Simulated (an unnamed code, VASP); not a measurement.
# Cross-check of SrLi2Al14Si16O55 between VASP and the unnamed code, part 3 of 3

Aim: how closely do two programs agree when they are given the same cell, functional and k mesh? Of the first pair: The structure shown is frame 97 of the unnamed code's trajectory.

VASP 6.6.1 and the unnamed code.

So far. Step 6 (VASP: single point, PBE, pair 2): The run ends at a pressure of 0.95 GPa, with forces up to 5.7 eV/Å.

**9. VASP: single point, PBE, pair 3**

Level of this step: PBE; plane waves and PAW (Si, Al, Sr_sv, Li_sv, O) (VASP).

The same cell, functional, mesh and smearing now go to VASP, with its own data sets.

Contents of INCAR:

```
SYSTEM = SrLi2Al14Si16O55
PREC = Accurate
ENCUT = 650
EDIFF = 1E-06
NELM = 120
ISMEAR = -1
SIGMA = 0.078
LREAL = Auto
ALGO = Normal
GGA = PE
NBANDS = 288
LORBIT = 11
LWAVE = .FALSE.
LCHARG = .FALSE.
ISIF = 2
LASPH = .TRUE.
GGA_COMPAT = .FALSE.
EFERMI = MIDGAP
NCORE = 2
```

Contents of POSCAR:

```
SrLi2Al14Si16O55
1.0
   10.2770700000      0.0000000000      0.0000000000
    0.0000000000     10.2770700000      0.0000000000
    0.0000000000      0.0000000000     10.2770700000
Si Al Sr Li O
16 14 1 2 55
Direct
    0.7373599674      0.1793507293      0.7174321086
    0.6143190618      0.5368650792      0.8153102003
    0.4228929062      0.4703188749      0.2182723286
    0.6130249186      0.2468894344      0.2354756755
    0.8770301263      0.1358363814      0.3161309595
    0.3497008389      0.4541372200      0.7045393288
    0.2378888146      0.4550226864      0.9742173596
    0.9346146324      0.9158836127      0.9113200552
    0.7776535530      0.4087643657      0.0238589403
    0.1459754580      0.5096394206      0.3403596550
    0.2451087713      0.0054976759      0.2301823380
    0.0113456462      0.8261985177      0.6293525295
    0.7494451240      0.7546800790      0.7460784056
    0.2791067882      0.1784360718      0.9693424293
    0.8318810712      0.8881325125      0.1889059820
    0.6484533043      0.5514704094      0.3497202997
    0.0685993187      0.7958202095      0.3432690446
    0.0364014257      0.1394171685      0.7579786846
    0.5330410321      0.7703071011      0.5200022964
    0.1723448415      0.7384984242      0.8800952022
    0.1271763255      0.2077634968      0.4369436036
    0.9849178803      0.2098944544      0.0374328481
    0.5752320457      0.0547334989      0.5155846949
    0.5355903969      0.3082201445      0.5365537065
    0.5479480046      0.9109989520      0.2501588488
    0.9150370680      0.5807589128      0.1824936485
    0.2237991957      0.6674081231      0.5694813794
    0.5709895914      0.1082506979      0.9791312115
    0.3124236772      0.1501789907      0.6615309616
    0.4802633435      0.8071853164      0.8664045297
    0.8484616724      0.3844480966      0.5198368796
    0.6626110360      0.6914908627      0.0700588786
    0.3283231505      0.9072722089      0.0397126808
    0.7515663511      0.5934862758      0.7590198374
    0.6479862451      0.4323800461      0.9271903373
    0.1169691361      0.6428680548      0.4268434486
    0.3856254750      0.9152414064      0.2228748077
    0.1449148444      0.1713912623      0.6071769483
    0.6870148788      0.8392080622      0.1668082440
    0.0805287888      0.5347730433      0.1939755203
    0.6688968743      0.1504125203      0.8497655460
    0.1770543550      0.3014088646      0.0068433902
    0.8972109755      0.2313597163      0.7276782196
    0.8039742845      0.8544750595      0.8461166461
    0.1544895578      0.8809125558      0.2299196172
    0.5908201462      0.1041250084      0.1624782161
    0.4427526523      0.0469686399      0.6224439456
    0.8652076905      0.7540476031      0.6336630966
    0.8419228438      0.9908466129      0.3114117156
    0.1479993811      0.5796399168      0.9403652987
    0.2202378694      0.1367704998      0.8205354250
    0.2280416500      0.1229630624      0.3321180064
    0.8105812260      0.5551193093      0.0475427335
    0.0055492470      0.0822218784      0.9138207680
    0.2276232428      0.0579056093      0.0698740011
    0.3862579510      0.3230687346      0.6268712775
    0.5154095477      0.1829509773      0.4194386143
    0.9767667244      0.1869696324      0.2053114360
    0.8638162433      0.9711230925      0.0563682061
    0.4818785899      0.3251996921      0.2229915725
    0.5913942398      0.7885224096      0.6898172339
    0.5778592537      0.9092766713      0.4229902102
    0.6640122136      0.3185635595      0.6538439458
    0.7027878569      0.3523864292      0.1491475683
    0.9668514470      0.1452554084      0.4395124291
    0.9905907034      0.9485680257      0.7305389571
    0.8920635940      0.3303373432      0.9798026091
    0.4967855624      0.9551360456      0.9598942111
    0.7198063261      0.0530112182      0.6201573016
    0.5997915748      0.4269991350      0.4345207340
    0.0477762631      0.8252449385      0.9515844497
    0.3116647060      0.4003281091      0.8471869901
    0.4919106321      0.5147089589      0.7151357342
    0.3604529307      0.7522766703      0.5301121818
    0.5749012121      0.6699964095      0.9104832408
    0.6327970910      0.6671551327      0.4387923795
    0.3296951368      0.7785682106      0.8775361071
    0.3378005599      0.5008723303      0.0916506358
    0.8082945820      0.5470625383      0.3105359796
    0.4245373438      0.2298709652      0.9814373163
    0.0849366600      0.3826479726      0.4154199592
    0.1241112496      0.7276490284      0.6984286377
    0.7533080927      0.2359913867      0.3315049912
    0.2311359171      0.5165480044      0.6322619190
    0.5478896222      0.5653362291      0.2223688269
    0.3034522485      0.4867924418      0.3338305568
    0.0576331581      0.8588440090      0.4893223458
    0.9403458379      0.7688183500      0.2173187494
```

Contents of KPOINTS:

```
Automatic mesh
0
Gamma
1 1 1
0 0 0
```

Potentials, in the order of the species: Si, Al, Sr_sv, Li_sv and O (PBE family, release 64).

Started as:

```
mpirun -np 8 vasp_gam
```

The program printed:

```text
[... set-up lines as in an earlier step ...]
 entering main loop
       N       E                     dE             d eps       ncg     rms          rms(c)
DAV:   1     0.464534570387E+04    0.46453E+04   -0.29907E+05   576   0.185E+03
DAV:   2    -0.321062520310E+03   -0.49664E+04   -0.47900E+04   712   0.412E+02
DAV:   3    -0.732100826128E+03   -0.41104E+03   -0.40808E+03   680   0.125E+02
DAV:   4    -0.744989781526E+03   -0.12889E+02   -0.12838E+02   752   0.202E+01
[...]
DAV:  17    -0.649859447770E+03    0.41804E-05   -0.50266E-05   728   0.229E-02    0.119E-02
DAV:  18    -0.649859448105E+03   -0.33529E-06   -0.34097E-05   680   0.155E-02    0.752E-03
DAV:  19    -0.649859447798E+03    0.30726E-06   -0.41573E-06   576   0.570E-03
   1 F= -.64985945E+03 E0= -.64985945E+03  d E =-.378186E-09
```

OUTCAR, selected parts (step 9):

```text
  Total        9.8000269     35.0487041     22.5717139      3.8202029      6.1968421     -0.1907659
  in kB       14.4653819     51.7338266     33.3170986      5.6388309      9.1468819     -0.2815811
  external PRESSURE =      33.1721024 kB  Pullay stress =       0.0000000 kB

 POSITION                                       TOTAL-FORCE (eV/Angst)
 -----------------------------------------------------------------------------------
      7.57790      1.84320      7.37310         1.229617      0.949198     -1.366185
      6.31340      5.51740      8.37900        -0.426805      1.039505      2.511565
      4.34610      4.83350      2.24320        -2.095891     -1.095016      0.515509
      6.30010      2.53730      2.42000         2.322955     -0.607527      1.405360
      9.01330      1.39600      3.24890         1.323102      3.777202     -0.003745
      3.59390      4.66720      7.24060        -0.498765     -1.122434      1.203600
      2.44480      4.67630     10.01210        -0.357996      0.922115      1.039955
      9.60510      9.41260      9.36570         0.107239      4.517029     -0.032322
      7.99200      4.20090      0.24520        -6.535091      0.990347     -0.028035
      1.50020      5.23760      3.49790         0.227404     -1.972630     -1.101714
      2.51900      0.05650      2.36560         1.372897      0.555917     -0.575264
      0.11660      8.49090      6.46790        -2.607936      0.138272      2.962067
      7.70210      7.75590      7.66750        -0.972733     -1.343164     -3.785156
      2.86840      1.83380      9.96200        -0.526793     -0.731797     -0.269410
[...]
-----------------------------------------------------------------------------------
    total drift:                               -0.008062      0.005911     -0.016135

  FREE ENERGIE OF THE ION-ELECTRON SYSTEM (eV)
  ---------------------------------------------------
  free  energy   TOTEN  =      -649.8594477982 eV

  energy  without entropy=     -649.8594477978  energy(sigma->0) =     -649.85944780

[... 2 parts as in an earlier step ...]

[... 1 further part left out ...]
[key lines of the parts left out:]
E-fermi :   4.3525
```

The run ends at a pressure of 3.32 GPa, with forces up to 6.6 eV/Å.

**10. Differences**

Forces on 9 of the 88 atoms, those with the largest forces and the largest differences (eV/Å; atoms numbered as in POSCAR):

```csv
atom,"unnamed code x, y, z","VASP x, y, z"
Si8,"0.145, 4.454, -0.038","0.107, 4.517, -0.032"
Si9,"-6.515, 1.027, 0.017","-6.535, 0.990, -0.028"
Si13,"-0.953, -1.359, -3.778","-0.973, -1.343, -3.785"
Si14,"-0.456, -0.695, -0.271","-0.527, -0.732, -0.269"
Al30,"5.127, 1.607, -1.080","5.175, 1.621, -1.083"
O49,"-1.616, -4.777, -1.266","-1.627, -4.796, -1.289"
O53,"2.189, 3.572, 1.591","2.202, 3.645, 1.614"
O67,"3.257, -1.910, -1.730","3.259, -1.923, -1.717"
O80,"1.197, -2.316, -0.237","1.291, -2.305, -0.228"
```

The forces differ by 24 meV/Å r.m.s., which is 1.7 % of the r.m.s. force of 1.392 eV/Å (both taken over all components).

**11. Summary of results**

```
r.m.s. force difference (single point, PBE, pair 1) : 2.0 % of the r.m.s. force
r.m.s. force difference (single point, PBE, pair 2) : 1.9 % of the r.m.s. force
r.m.s. force difference (single point, PBE, pair 3) : 1.7 % of the r.m.s. force
```

What this shows: The r.m.s. force difference is 2.0 % of the r.m.s. force (single point, PBE, pair 1), within the 3 % picked in this series as the mark of a large difference. How closely two codes agree says nothing of how well the functional describes the real material.

[Lines on the potential files, build, host, timing and source positions are cut from VASP's logs without a mark.]

[Logs are printed without paths, hosts, clocks, repeated set-up lines and the standing remarks that a program may print on its own settings, such as how far it seeks lower states.]

[Hosts, paths, dates, database ids (printed as entryN), source tags and the programs' standing remarks are cut or masked in the printed files.]

[VASP runs that did not converge can be left out without a line of their own.]
